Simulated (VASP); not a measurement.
Level of theory: TPSS meta-GGA, VASP's PBE PAW potentials (set 64) (plane waves; VASP).

A VASP calculation is set up with these files.

**POSCAR**
```
SrS
1
    0.0000000000     3.0100000000     3.0100000000
    3.0100000000     0.0000000000     3.0100000000
    3.0100000000     3.0100000000     0.0000000000
Sr S
1 1
Direct
  0.0000000000   0.0000000000   0.0000000000
  0.5000000000   0.5000000000   0.5000000000
```

### INCAR
```
ALGO  =  Normal
LASPH  =  .TRUE.   ! aspherical one-centre terms
METAGGA  =  TPSS
PREC  =  Accurate
SIGMA  =  0.05
LCHARG  =  .FALSE.
LMIXTAU  =  .TRUE.
LWAVE  =  .FALSE.
ISIF  =  2
LREAL  =  .FALSE.   ! projection in real space or not
ISMEAR  =  0   ! Gaussian
ENCUT  =  400   ! plane-wave cut-off (eV)
EDIFF  =  1E-6   ! SCF stop (eV)
LMAXMIX  =  4   ! l cut-off of mixed one-centre charges
NELM  =  100   ! most electronic steps
SYSTEM  =  SrS
```

### KPOINTS
```
Automatic mesh
0
Gamma
7 7 7
0 0 0
```

POTCAR, in this order: Sr_sv S (PBE.64 set). Program: vasp_std.

The resulting files:

**OSZICAR**
```
       N       E                     dE             d eps       ncg     rms          rms(c)
DAV:   1     0.248015902864E+03    0.24802E+03   -0.61583E+04   480   0.134E+05
DAV:   2     0.253323315904E+02   -0.22268E+03   -0.20941E+03   888   0.740E+02
DAV:   3    -0.142552715532E+02   -0.39588E+02   -0.36621E+02   940   0.169E+02
DAV:   4    -0.877605609279E+01    0.54792E+01   -0.91044E+01   800   0.477E+01
DAV:   5    -0.220224244683E+02   -0.13246E+02   -0.13337E+02   776   0.742E+00    0.841E+01
DAV:   6    -0.233760031926E+02   -0.13536E+01   -0.11047E+02   588   0.695E+01    0.154E+01
DAV:   7    -0.239389611820E+02   -0.56296E+00   -0.47462E+00   732   0.145E+01    0.118E+01
DAV:   8    -0.240523209524E+02   -0.11336E+00   -0.70212E-01   572   0.416E+00    0.691E+00
DAV:   9    -0.240243616970E+02    0.27959E-01   -0.19840E-01   592   0.406E+00    0.134E+00
DAV:  10    -0.240435528944E+02   -0.19191E-01   -0.50363E-02   544   0.229E+00    0.962E-01
DAV:  11    -0.240665140116E+02   -0.22961E-01   -0.69846E-03   544   0.921E-01    0.315E-01
DAV:  12    -0.240699980924E+02   -0.34841E-02   -0.42518E-03   600   0.681E-01    0.519E-01
DAV:  13    -0.240699964943E+02    0.15980E-05   -0.50014E-04   708   0.196E-01    0.210E-01
DAV:  14    -0.240699160042E+02    0.80490E-04   -0.23804E-04   608   0.956E-02    0.445E-02
DAV:  15    -0.240699739304E+02   -0.57926E-04   -0.27913E-05   572   0.571E-02    0.256E-02
DAV:  16    -0.240699779397E+02   -0.40093E-05   -0.12635E-05   588   0.392E-02    0.109E-02
DAV:  17    -0.240699844670E+02   -0.65272E-05   -0.96851E-06   548   0.357E-02    0.556E-03
DAV:  18    -0.240699854123E+02   -0.94534E-06   -0.84286E-07   460   0.106E-02
   1 F= -.24069985E+02 E0= -.24069985E+02  d E =-.149695E-11
```

**OUTCAR**
```
------------------------ aborting loop because EDIFF is reached ----------------------------------------
  FORCE on cell =-STRESS in cart. coord.  units (eV):
  Direction    XX          YY          ZZ          XY          YZ          ZX
  --------------------------------------------------------------------------------------
  Total        0.2909806      0.2909806      0.2909806      0.0000000      0.0000000     -0.0000000
  in kB        8.5476177      8.5476177      8.5476177      0.0000000      0.0000000     -0.0000000
  external PRESSURE =       8.5476177 kB  Pullay stress =       0.0000000 kB
  volume of cell :       54.54
      direct lattice vectors                 reciprocal lattice vectors
     0.000000000  3.010000000  3.010000000    -0.166112957  0.166112957  0.166112957
     3.010000000  0.000000000  3.010000000     0.166112957 -0.166112957  0.166112957
     3.010000000  3.010000000  0.000000000     0.166112957  0.166112957 -0.166112957
 POSITION                                       TOTAL-FORCE (eV/Angst)
 -----------------------------------------------------------------------------------
      0.00000      0.00000      0.00000         0.000000      0.000000      0.000000
      3.01000      3.01000      3.01000         0.000000     -0.000000     -0.000000
 -----------------------------------------------------------------------------------
    total drift:                                0.000000      0.000000      0.000000
  FREE ENERGIE OF THE ION-ELECTRON SYSTEM (eV)
  ---------------------------------------------------
  free  energy   TOTEN  =       -24.0699854123 eV

  energy  without entropy=      -24.0699854123  energy(sigma->0) =      -24.06998541
```
(Selected blocks of OUTCAR.)

The compound is SrS in the rock salt structure. The cell was not relaxed at this level. The run is one of a series of settings (GGA removed, LMIXTAU = .TRUE., METAGGA = TPSS against the base run), some of them coarse on purpose.
